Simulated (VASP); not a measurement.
Level of theory: LDA (Ceperley-Alder, Perdew-Zunger), VASP's LDA PAW potentials (set 64) (plane waves; VASP).

VASP ran on this input.

File KPOINTS:
```
Automatic mesh
0
G
 7 7 7
```

### INCAR
```
SYSTEM = LiC
PREC = Accurate
ENCUT = 650
EDIFF = 1E-7
NELM = 100
ALGO = Normal
LREAL = .FALSE.
LASPH = .TRUE.
ISMEAR = 0
SIGMA = 0.05
LWAVE = .FALSE.
LCHARG = .FALSE.
IBRION = 6
ISIF = 3
NFREE = 2
POTIM = 0.015
NSW = 1
```

POSCAR:
```
LiC
1
   -1.7515309124     2.3698010018     2.5951355517
    1.7515309124    -2.3698010018     2.5951355517
    1.7515309124     2.3698010018    -2.5951355517
Li C
2 2
Direct
  0.7390656121   0.2390656121   0.5000000000
  0.2609343879   0.7609343879   0.5000000000
  0.8681251592   0.0000000000   0.8681251592
  0.1318748408   0.0000000000   0.1318748408
```

POTCAR, in this order: Li_sv C (LDA.64 set). Program: vasp_std.

Output

### OUTCAR
```
 ion  position               nearest neighbor table
   1  0.739  0.239  0.500-   3 2.14   4 2.14   4 2.30   4 2.30   3 2.30   3 2.30   2 2.48
   2  0.261  0.761  0.500-   3 2.14   4 2.14   3 2.30   4 2.30   4 2.30   3 2.30   1 2.48
   3  0.868  0.000  0.868-   4 1.25   1 2.14   2 2.14   2 2.30   1 2.30   1 2.30   2 2.30
   4  0.132  0.000  0.132-   3 1.25   2 2.14   1 2.14   2 2.30   1 2.30   2 2.30   1 2.30
  LATTYP: Found a body centered orthorhombic cell.
 ALAT       =     3.5030618248
 B/A-ratio  =     1.3529883972
 C/A-ratio  =     1.4816384532
 Subroutine PRICEL returns:
 Original cell was already a primitive cell.
 Subroutine GETGRP returns: Found  8 space group operations
The static configuration has the point symmetry D_2h.
The dynamic configuration has the point symmetry D_2h.
 Subroutine INISYM returns: Found  8 space group operations
 Subroutine IBZKPT returns following result:
 Found     64 irreducible k-points:

 Following reciprocal coordinates:
            Coordinates               Weight
  0.000000  0.000000  0.000000      1.000000
  0.142857  0.000000 -0.000000      4.000000
  0.285714  0.000000  0.000000      4.000000
  0.428571  0.000000  0.000000      4.000000
  0.000000  0.142857 -0.000000      4.000000
...
```

### OUTCAR
```


   1 f  =   57.378490 THz   360.519683 2PiTHz 1913.940399 cm-1   237.298259 meV

   2 f  =   14.764246 THz    92.766495 2PiTHz  492.482242 cm-1    61.059988 meV

   3 f  =   13.774963 THz    86.550647 2PiTHz  459.483316 cm-1    56.968645 meV

   4 f  =   13.034522 THz    81.898320 2PiTHz  434.784868 cm-1    53.906429 meV

   5 f  =   12.036158 THz    75.625412 2PiTHz  401.483019 cm-1    49.777528 meV

   6 f  =   11.975003 THz    75.241164 2PiTHz  399.443111 cm-1    49.524612 meV

   7 f  =   10.991138 THz    69.059355 2PiTHz  366.624892 cm-1    45.455673 meV

   8 f  =    9.888102 THz    62.128775 2PiTHz  329.831566 cm-1    40.893884 meV

   9 f  =    9.072035 THz    57.001279 2PiTHz  302.610525 cm-1    37.518906 meV

  10 f/i=    0.003421 THz     0.021498 2PiTHz    0.114128 cm-1     0.014150 meV

  11 f/i=    0.008185 THz     0.051430 2PiTHz    0.273034 cm-1     0.033852 meV

  12 f/i=    0.013967 THz     0.087759 2PiTHz    0.465901 cm-1     0.057764 meV

 ELASTIC MODULI CONTR FROM IONIC RELAXATION (kBar)
 Direction    XX          YY          ZZ          XY          YZ          ZX
 --------------------------------------------------------------------------------
 XX         -31.5723     90.4232     17.5677     -0.0000     -0.0000      0.0000
 YY          90.4232  -3927.6777     40.6765      0.0000      0.0000     -0.0000
 ZZ          17.5677     40.6765    -12.0319      0.0000     -0.0000     -0.0000
 XY          -0.0000      0.0000      0.0000     -1.4415     -0.0000      0.0000
 YZ          -0.0000      0.0000      0.0000     -0.0000   -172.7413     -0.0000
 ZX           0.0000     -0.0000     -0.0000      0.0000     -0.0000    -80.6690
 --------------------------------------------------------------------------------

 TOTAL ELASTIC MODULI (kBar)
 Direction    XX          YY          ZZ          XY          YZ          ZX
 --------------------------------------------------------------------------------
 XX         878.5632     89.3862    187.4531     -0.0000     -0.0000      0.0000
 YY          89.3862   1859.3485    155.8559      0.0000      0.0000     -0.0000
 ZZ         187.4531    155.8559    952.2778      0.0000     -0.0000     -0.0000
 XY          -0.0000      0.0000      0.0000    182.1648     -0.0000      0.0000
 YZ          -0.0000      0.0000      0.0000     -0.0000    258.1050     -0.0000
 ZX           0.0000     -0.0000     -0.0000      0.0000     -0.0000    288.2914
 --------------------------------------------------------------------------------
```
(Selected blocks of OUTCAR.)

The structure comes from a computed database's LiC entry (Immm); how it stands against other phases isn't given here. It was relaxed first, which changed the volume by -6 %.
